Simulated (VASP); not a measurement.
Wanted: the native input for a VASP 6.6.1 run.

* Task: band structure
* Functional: PBEsol
* Potentials or basis: VASP PAW PBE potentials, release 64 (Pb_d, Te, Se)
* Cutoff: 520 eV
* k mesh: 3 × 3 × 3
* Occupations: gaussian, width 0.02 eV
* Spin: no spin polarisation
* Further INCAR settings: ALGO = Normal; EDIFF = 1e-06

The structure of TePb2Se lies in POSCAR:

```
TePb2Se                                 
1.0
   -0.0000000001     -3.1595622590     -3.1595622588
   -3.1595622590     -0.0000000001     -3.1595622588
    3.0535515167      3.0535515167     -6.2131137852
  Pb              Te              Se            
     2     1     1
Direct
     0.5053965012560724    0.5053965012560724    0.4838104962315610
     0.9946034987439276    0.9946034987439276    0.0161895037684390
     0.7500000000000000    0.7500000000000000    0.7500000000000000
     0.2500000000000000    0.2500000000000000    0.2500000000000000
```

The cell comes from a database or a generator and needn't be the stable form of this composition.

The input as run:

INCAR

```
SYSTEM = TePb2Se
PREC = Accurate
ENCUT = 520
EDIFF = 1E-6
ISMEAR = 0
SIGMA = 0.02
LREAL = .FALSE.
LASPH = .TRUE.
NELM = 60
ALGO = Normal
ISIF = 2
LWAVE = .FALSE.
LCHARG = .FALSE.
GGA = PS
```

KPOINTS

```
Automatic mesh
0
G
  3 3 3
  0 0 0
```

KPOINTS_OPT

```
path GLB1,BZGX,QFP1Z,LP
10
line-mode
reciprocal
 0.0000000000  0.0000000000  0.0000000000  G
 0.0000000000 -0.5000000000  0.0000000000  L

 0.0000000000 -0.5000000000  0.0000000000  L
 0.3749999999 -0.3125000000  0.1875000000  B1

 0.3125000000 -0.3125000000  0.5000000000  B
 0.0000000000  0.0000000000  0.5000000000  Z

 0.0000000000  0.0000000000  0.5000000000  Z
 0.0000000000  0.0000000000  0.0000000000  G

 0.0000000000  0.0000000000  0.0000000000  G
 0.3437500000 -0.3437500000  0.0000000000  X

 0.3437500000 -0.3125000000  0.3437500000  Q
 0.5000000000  0.0000000000  0.5000000000  F

 0.5000000000  0.0000000000  0.5000000000  F
 0.4687500001  0.0000000000  0.6562500000  P1

 0.4687500001  0.0000000000  0.6562500000  P1
 0.0000000000  0.0000000000  0.5000000000  Z

 0.0000000000 -0.5000000000  0.0000000000  L
 0.0000000000 -0.4687500001  0.3437500000  P
```

Potentials or basis: VASP PAW PBE potentials, release 64 (Pb_d, Te, Se).

Run with:

```bash
$ cat potpaw_PBE.64/Pb_d/POTCAR potpaw_PBE.64/Te/POTCAR potpaw_PBE.64/Se/POTCAR > POTCAR
$ mpirun -np 1 vasp_std > vasp.out
```

Results of the run:

The pressure is 0.0 GPa and the band gap on the k mesh is 0.48 eV, direct. The band gap along the path is 0.33 eV, indirect (least direct gap 0.40 eV).

Caveat: the k mesh is coarse (spacing up to 0.55 Å⁻¹), so the values aren't converged; the PAW data sets were made with another functional, which shifts forces and pressure a little; spin-orbit coupling is left out, which as a rule narrows the gap of such compounds by several tenths of an eV; the mesh misses the band edges, which the band path finds closer together.

Wall time 78 s on 1 thread of Intel(R) Xeon(R) 6975P-C (Granite Rapids), with other jobs on the host, peak memory 0.27 GiB.
